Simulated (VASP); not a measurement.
Output of a VASP run:

File OSZICAR:
```
       N       E                     dE             d eps       ncg     rms          rms(c)
DAV:   1     0.429444187002E+03    0.42944E+03   -0.14109E+04   648   0.159E+03
DAV:   2     0.592040567562E+02   -0.37024E+03   -0.36427E+03   928   0.333E+02
DAV:   3    -0.205085942022E+02   -0.79713E+02   -0.78570E+02  1025   0.170E+02
DAV:   4    -0.300563845286E+02   -0.95478E+01   -0.91996E+01  1238   0.592E+01
DAV:   5    -0.307700931547E+02   -0.71371E+00   -0.70907E+00  1072   0.139E+01    0.858E+00
DAV:   6    -0.307289106588E+02    0.41182E-01   -0.20887E+00  1232   0.917E+00    0.537E+00
DAV:   7    -0.307595103435E+02   -0.30600E-01   -0.63916E-01  1064   0.408E+00    0.162E+00
DAV:   8    -0.307616900425E+02   -0.21797E-02   -0.56858E-02  1216   0.174E+00    0.806E-01
DAV:   9    -0.307599875192E+02    0.17025E-02   -0.20818E-02  1072   0.606E-01    0.200E-01
DAV:  10    -0.307602504214E+02   -0.26290E-03   -0.21880E-03  1048   0.308E-01    0.859E-02
DAV:  11    -0.307602591676E+02   -0.87462E-05   -0.18992E-04  1232   0.931E-02    0.383E-02
DAV:  12    -0.307602781204E+02   -0.18953E-04   -0.44810E-05   936   0.477E-02    0.125E-02
DAV:  13    -0.307602789580E+02   -0.83767E-06   -0.26805E-06   776   0.162E-02
   1 F= -.30760279E+02 E0= -.30758994E+02  d E =-.257051E-02
```

File OUTCAR:
```
------------------------ aborting loop because EDIFF is reached ----------------------------------------
  FORCE on cell =-STRESS in cart. coord.  units (eV):
  Direction    XX          YY          ZZ          XY          YZ          ZX
  --------------------------------------------------------------------------------------
  Total       -0.2322910     -0.2322910      0.0189977      0.0000000      0.0000000      0.0000000
  in kB       -1.9238142     -1.9238142      0.1573375      0.0000000      0.0000000      0.0000000
  external PRESSURE =      -1.2300969 kB  Pullay stress =       0.0000000 kB
  volume of cell :      193.45
      direct lattice vectors                 reciprocal lattice vectors
     4.574187855  0.000000000  0.000000000     0.218618044  0.000000000  0.000000000
     0.000000000  4.574187855  0.000000000     0.000000000  0.218618044  0.000000000
     0.000000000  0.000000000  9.245955836     0.000000000  0.000000000  0.108155394
  FREE ENERGIE OF THE ION-ELECTRON SYSTEM (eV)
  ---------------------------------------------------
  free  energy   TOTEN  =       -30.7602789580 eV

  energy  without entropy=      -30.7577084495  energy(sigma->0) =      -30.75899370
```
(Selected blocks of OUTCAR.)

File POSCAR:
```
LaTe2
1
    4.5741878554     0.0000000000     0.0000000000
    0.0000000000     4.5741878554     0.0000000000
    0.0000000000     0.0000000000     9.2459558355
Te La
4 2
Direct
  1.0000000000   0.0000000000   1.0000000000
  0.5000000000   0.5000000000   0.0000000000
  0.5000000000   0.0000000000   0.6338694073
  1.0000000000   0.5000000000   0.3661305927
  0.5000000000   0.0000000000   0.2736347615
  1.0000000000   0.5000000000   0.7263652385
```

### Question
Write an INCAR and KPOINTS that could have produced this output.

### Answer
This is not unique; one that fits is the input of the run itself, PBE GGA, plane waves, VASP's PBE PAW potentials (set 64).

KPOINTS:
```
Automatic mesh
0
Gamma
5 5 3
0 0 0
```

**INCAR**
```
SYSTEM = LaTe2
PREC = Accurate; ENCUT = 400; LREAL = .False.
LASPH = .True.
EDIFF = 1E-6; NELM = 100; ALGO = Normal
LMAXMIX = 6
ISMEAR = 0; SIGMA = 0.05
GGA = PE
LWAVE = .False.; LCHARG = .True.
```

POTCAR, in this order: Te La (PBE.64 set). Program: vasp_std.

The structure comes from a measured LaTe2 entry (P4/nmm) of the Crystallography Open Database, whose conditions weren't checked. It was relaxed first.
